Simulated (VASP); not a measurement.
# K2BrCl (Cmcm) in VASP: single point with PBE

Aim: the single point of K2BrCl with PBE.

Program: VASP 6.6.1. These are calculated values, not measurements. Logs are shortened: lines on timing, memory, paths and dates and some standing lists are left out, and cuts for length are marked.

## Step 1: The cell of the first run

It takes space group Cmcm (No. 63, orthorhombic). The conventional cell has a = 8.484 Å, b = 9.701 Å, c = 8.188 Å, α = 90.00°, β = 90.00°, γ = 90.00°. Within 4.0 Å of K (site symmetry m) lie 2 Cl at 3.06 Å and 2 Br at 3.20 to 3.26 Å and 1 K at 3.91 Å. Br (site symmetry m2m) has 4 K at 3.20 to 3.26 Å and 2 Cl at 4.29 Å within 4.3 Å. Within 4.1 Å of Cl (site symmetry 2/m) lie 4 K at 3.06 Å and 2 Cl at 4.09 Å.

## Step 2: Single point, PBE

INCAR reads:

```
  ALGO = Fast
  EDIFF = 1E-6
  ENCUT = 520
  GGA = PE
  ISIF = 2
  ISMEAR = 0
  LASPH = True
  LCHARG = False
  LREAL = False
  LWAVE = False
  NBANDS = 42
  NELM = 100
  PREC = Accurate
  SIGMA = 0.1
```

KPOINTS reads:

```
k-points
0
Gamma
  4 4 4
```

POSCAR reads:

```
K2BrCl
1.0
    4.2422274213     -4.8503651305      0.0000000000
    4.2422274213      4.8503651305      0.0000000000
    0.0000000000      0.0000000000      8.1884511436
K Br Cl
4 2 2
Direct
    0.1505566222      0.3888645559      0.2500000000
    0.8494433778      0.6111354441      0.7500000000
    0.3888645559      0.1505566222      0.7500000000
    0.6111354441      0.8494433778      0.2500000000
    0.1116154790      0.8883845210      0.2500000000
    0.8883845210      0.1116154790      0.7500000000
    0.5000000000      0.5000000000      0.0000000000
    0.5000000000      0.5000000000      0.5000000000
```

Potentials or basis: VASP PAW PBE potentials, release 64 (K_sv, Br, Cl).

Started as:

```bash
$ cat potpaw_PBE.64/K_sv/POTCAR potpaw_PBE.64/Br/POTCAR potpaw_PBE.64/Cl/POTCAR > POTCAR
$ mpirun -np 1 vasp_std > vasp.out
```

OUTCAR:

```text
EDIFF = 1E-6
   ENCUT = 520
   GGA = PE
   ISIF = 2
   ISMEAR = 0
   LASPH = True
   LREAL = False
   NELM = 100
   PREC = Accurate

 ion  position               nearest neighbor table
   1  0.151  0.389  0.250-   7 3.06   8 3.06   5 3.20   5 3.26
   2  0.849  0.611  0.750-   7 3.06   8 3.06   6 3.20   6 3.26
   3  0.389  0.151  0.750-   7 3.06   8 3.06   6 3.20   6 3.26
   4  0.611  0.849  0.250-   7 3.06   8 3.06   5 3.20   5 3.26
   5  0.112  0.888  0.250-   1 3.20   4 3.20   4 3.26   1 3.26
   6  0.888  0.112  0.750-   3 3.20   2 3.20   3 3.26   2 3.26
   7  0.500  0.500  0.000-   1 3.06   2 3.06   3 3.06   4 3.06
   8  0.500  0.500  0.500-   1 3.06   2 3.06   3 3.06   4 3.06

  LATTYP: Found a base centered orthorhombic cell.
 ALAT       =     8.4844548426
 B/A-ratio  =     1.1433533964
 C/A-ratio  =     0.9651122312

  Lattice vectors:

 A1 = (   4.2422274213,  -4.8503651305,   0.0000000000)
 A2 = (   4.2422274213,   4.8503651305,   0.0000000000)
 A3 = (   0.0000000000,   0.0000000000,   8.1884511436)

Analysis of symmetry for initial positions (statically):
=====================================================================
 Subroutine PRICEL returns:
 Original cell was already a primitive cell.

 Routine SETGRP: Setting up the symmetry group for a
 base centered orthorhombic supercell.

 Subroutine GETGRP returns: Found  8 space group operations
 (whereof  4 operations were pure point group operations)
 out of a pool of  8 trial point group operations.

The static configuration has the point symmetry C_2h.
 The point group associated with its full space group is D_2h.

Analysis of symmetry for dynamics (positions and initial velocities):
=====================================================================
 Subroutine PRICEL returns:
 Original cell was already a primitive cell.

 Routine SETGRP: Setting up the symmetry group for a
 base centered orthorhombic supercell.

 Subroutine GETGRP returns: Found  8 space group operations
 (whereof  4 operations were pure point group operations)
 out of a pool of  8 trial point group operations.

The dynamic configuration has the point symmetry C_2h.
 The point group associated with its full space group is D_2h.

 Subroutine INISYM returns: Found  8 space group operations
 (whereof  4 operations are pure point group operations),
 and found     1 'primitive' translations

----------------------------------------------------------------------------------------

                                     Primitive cell

  volume of cell :     336.9769

  direct lattice vectors                    reciprocal lattice vectors
     4.242227421 -4.850365131  0.000000000     0.117862611 -0.103085023  0.000000000
     4.242227421  4.850365131  0.000000000     0.117862611  0.103085023  0.000000000
     0.000000000  0.000000000  8.188451144     0.000000000  0.000000000  0.122123218

  length of vectors
     6.443798212  6.443798212  8.188451144     0.156582620  0.156582620  0.122123218

  position of ions in fractional coordinates (direct lattice)
     0.150556622  0.388864556  0.250000000
     0.849443378  0.611135444  0.750000000
     0.388864556  0.150556622  0.750000000
     0.611135444  0.849443378  0.250000000
     0.111615479  0.888384521  0.250000000
     0.888384521  0.111615479  0.750000000
     0.500000000  0.500000000  0.000000000
     0.500000000  0.500000000  0.500000000

  ion indices of the primitive-cell ions
   primitive index   ion index
                 1           1
                 2           2
                 3           3
                 4           4
                 5           5
                 6           6
                 7           7
                 8           8

----------------------------------------------------------------------------------------

 KPOINTS: k-points

Automatic generation of k-mesh.
 Grid dimensions read from file:
 generate k-points for:    4    4    4

 Generating k-lattice:

  Cartesian coordinates                     Fractional coordinates (reciprocal lattice)
     0.029465653 -0.025771256  0.000000000     0.250000000  0.000000000  0.000000000
     0.029465653  0.025771256  0.000000000     0.000000000  0.250000000  0.000000000
     0.000000000  0.000000000  0.030530804     0.000000000  0.000000000  0.250000000

  Length of vectors
     0.039145655  0.039145655  0.030530804

  Shift w.r.t. Gamma in fractional coordinates (k-lattice)
     0.000000000  0.000000000  0.000000000

 Subroutine IBZKPT returns following result:
 ===========================================

 Found     21 irreducible k-points:

 Following reciprocal coordinates:
            Coordinates               Weight
  0.000000  0.000000  0.000000      1.000000
  0.250000  0.000000  0.000000      4.000000
  0.500000  0.000000  0.000000      2.000000
  0.250000  0.250000  0.000000      2.000000
  0.500000  0.250000  0.000000      4.000000
 -0.250000  0.250000  0.000000      2.000000
[... 13 lines left out ...]
 -0.250000  0.250000  0.500000      2.000000
  0.500000  0.500000  0.500000      1.000000
   k-points           NKPTS =     21   k-points in BZ     NKDIM =     21   number of bands    NBANDS=     42
   number of dos      NEDOS =    301   number of ions     NIONS =      8
   total plane-waves  NPLWV = 147456
   dimension x,y,z NGX =    48 NGY =   48 NGZ =   64
   dimension x,y,z NGXF=    96 NGYF=   96 NGZF=  128
   ions per type =               4   2   2
   NGX,Y,Z   is equivalent  to a cutoff of  12.38, 12.38, 12.99 a.u.
   NGXF,Y,Z  is equivalent  to a cutoff of  24.77, 24.77, 25.99 a.u.
 SYSTEM =  unknown system
   PREC   = accura    normal or accurate (medium, high low for compatibility)
   ISTART =      0    job   : 0-new  1-cont  2-samecut
   ICHARG =      2    charge: 1-file 2-atom 10-const
   ISPIN  =      1    spin polarized calculation?
   LNONCOLLINEAR =      F non collinear calculations
   LSORBIT =      F    spin-orbit coupling
   LASPH  =      T    aspherical Exc in radial PAW
   ENCUT  =  520.0 eV  38.22 Ry    6.18 a.u.  11.98 11.98 15.23*2*pi/ulx,y,z
   NELM   =    100;   NELMIN=  2; NELMDL= -5     # of ELM steps
   EDIFF  = 0.1E-05   stopping-criterion for ELM
   LREAL  =      F    real-space projection
   EDIFFG = 0.1E-04   stopping-criterion for IOM
   NSW    =      0    number of steps for IOM
   IBRION =     -1    ionic relax: 0-MD 1-quasi-New 2-CG
   NFREE  =      0    steps in history (QN), initial steepest desc. (CG)
   ISIF   =      2    stress and relaxation
   ISYM   =      2    0-nonsym 1-usesym 2-fastsym
   POTIM  = 0.5000    time-step for ionic-motion
   TEBEG  =    0.0;   TEEND  =   0.0 temperature during run
   PSTRESS=    0.0 pullay stress
   NELECT =      64.0000    total number of electrons
   NUPDOWN=      -1.0000    fix difference up-down
   EMIN   =  10.00;   EMAX   =-10.00  energy-range for DOS
   EFERMI =   0.00;   METHOD = LEGACY
   ISMEAR =     0;   SIGMA  =   0.10  broadening in eV -4-tet -1-fermi 0-gaus
   EFERMI_NEDOS =   21; number of points for ismear=-14 and -15
   IALGO  =     68    algorithm
   IMIX   =      4    mixing-type and parameters
     AMIX     =   0.40;   BMIX     =  1.00
     AMIX_MAG =   1.60;   BMIX_MAG =  1.00
  volume/ion in A,a.u.               =      42.12       284.25
  Fermi-wavevector in a.u.,A,eV,Ry     =   0.941026  1.778281 12.048356  0.885529
  Thomas-Fermi vector in A             =   2.068496
   LORBIT       =      0    0 simple, 1 ext, 2 COOP (PROOUT), +10 PAW based schemes
   GGA     = PE    functional components
   LHFCALC =     F    Hartree Fock is set to
   AEXX    =    0.0000 exact exchange contribution
   IVDW    =     0    specifies the selected vdW correction
   LEPSILON=     F    determine dielectric tensor
   LRPA    =     F    only Hartree local field effects (RPA)
 non-spin polarized calculation
 RMM-DIIS sequential band-by-band and
 Gauss-broadening in eV      SIGMA  =   0.10
  energy-cutoff  :      520.00
  volume of cell :      336.98
 maximum number of plane-waves:      9106
   NGX = 23   NGY = 23   NGZ = 31

 number of electron      64.0000006 magnetization

 Free energy of the ion-electron system (eV)
  ---------------------------------------------------
  ext. energy  EPLUGINS =         0.00000000
  ---------------------------------------------------
  free energy    TOTEN  =       -24.91445613 eV

  energy without entropy =      -24.91445613  energy(sigma->0) =      -24.91445613

 E-fermi :  -1.7573     XC(G=0):  -6.4797

 val. band max:       -2.1772655030   @ k =   0.5000   0.5000   0.0000
 cond. band min:       1.5787595070   @ k =   0.0000   0.0000   0.0000
 fundamental gap:      3.7560250099
 Fermi energy:        -1.7573000516

 k-point     1 :       0.0000    0.0000    0.0000
  band No.  band energies     occupation
      1     -30.4879      2.00000
      2     -30.4852      2.00000
      3     -30.4772      2.00000
      4     -30.4766      2.00000
      5     -14.8625      2.00000
      6     -14.7850      2.00000
[... 34 lines left out ...]
     41       4.9957      0.00000
     42       5.1532      0.00000

 k-point     2 :       0.2500    0.0000    0.0000
  band No.  band energies     occupation
      1     -30.4870      2.00000
      2     -30.4847      2.00000
      3     -30.4781      2.00000
      4     -30.4771      2.00000
      5     -14.8666      2.00000
      6     -14.7812      2.00000
[... 34 lines left out ...]
     41       4.9839      0.00000
     42       5.3701      0.00000

 k-point     3 :       0.5000    0.0000    0.0000
  band No.  band energies     occupation
      1     -30.4858      2.00000
      2     -30.4841      2.00000
      3     -30.4791      2.00000
      4     -30.4777      2.00000
      5     -14.8710      2.00000
      6     -14.7774      2.00000
[... 762 lines left out ...]
      4     -30.4774      2.00000
      5     -14.8299      2.00000
      6     -14.8299      2.00000
[... 34 lines left out ...]
     41       5.4008      0.00000
     42       5.4030      0.00000

 k-point    21 :       0.5000    0.5000    0.5000
  band No.  band energies     occupation
      1     -30.4855      2.00000
      2     -30.4855      2.00000
      3     -30.4778      2.00000
      4     -30.4778      2.00000
      5     -14.8446      2.00000
      6     -14.8446      2.00000
[... 34 lines left out ...]
     41       5.6221      0.00000
     42       5.7261      0.00000

------------------------ aborting loop because EDIFF is reached ----------------------------------------

  FORCE on cell =-STRESS in cart. coord.  units (eV):
  Direction    XX          YY          ZZ          XY          YZ          ZX
  --------------------------------------------------------------------------------------
  -------------------------------------------------------------------------------------
  Total        0.0652592      0.0417575      0.1954469      0.0000000      0.0000000      0.0000000
  in kB        0.3102787      0.1985387      0.9292641      0.0000000      0.0000000      0.0000000
  external PRESSURE =       0.4793605 kB  Pullay stress =       0.0000000 kB

 VOLUME and BASIS-vectors are now :
 -----------------------------------------------------------------------------
  energy-cutoff  :      520.00
  volume of cell :      336.98
      direct lattice vectors                 reciprocal lattice vectors
     4.242227421 -4.850365131  0.000000000     0.117862611 -0.103085023  0.000000000
     4.242227421  4.850365131  0.000000000     0.117862611  0.103085023  0.000000000
     0.000000000  0.000000000  8.188451144     0.000000000  0.000000000  0.122123218

 POSITION                                       TOTAL-FORCE (eV/Angst)
 -----------------------------------------------------------------------------------
      2.28835      1.15588      2.04711        -0.004229      0.004474     -0.000000
      6.19611     -1.15588      6.14134         0.004229     -0.004474      0.000000
      2.28835     -1.15588      6.14134        -0.004229     -0.004474     -0.000000
      6.19611      1.15588      2.04711         0.004229      0.004474      0.000000
      4.24223      3.76761      2.04711         0.000000      0.017195      0.000000
      4.24223     -3.76761      6.14134         0.000000     -0.017195     -0.000000
      4.24223      0.00000      0.00000         0.000000      0.000000      0.000000
      4.24223      0.00000      4.09423        -0.000000      0.000000      0.000000
 -----------------------------------------------------------------------------------
    total drift:                                0.000000     -0.000000     -0.000000

  FREE ENERGIE OF THE ION-ELECTRON SYSTEM (eV)
  ---------------------------------------------------
  free  energy   TOTEN  =       -24.9144561348 eV

  energy  without entropy=      -24.9144561348  energy(sigma->0) =      -24.91445613
```

It took 5.9 min on 1 thread of Intel Xeon Platinum 8488C (Sapphire Rapids), shared host; peak memory 0.51 GiB.

Results:

```
Free energy            : -24.9145 eV
Pressure               : 0.0 GPa
Largest force          : 0.017 eV/Å
Band gap on the k mesh : 3.76 eV (least direct gap 3.79 eV)
```

Forces on the atoms (eV/Å):
```
K   -0.004  0.004  0.000
K    0.004 -0.004  0.000
K   -0.004 -0.004  0.000
K    0.004  0.004  0.000
Br   0.000  0.017  0.000
Br   0.000 -0.017  0.000
Cl   0.000  0.000  0.000
Cl   0.000  0.000  0.000
```
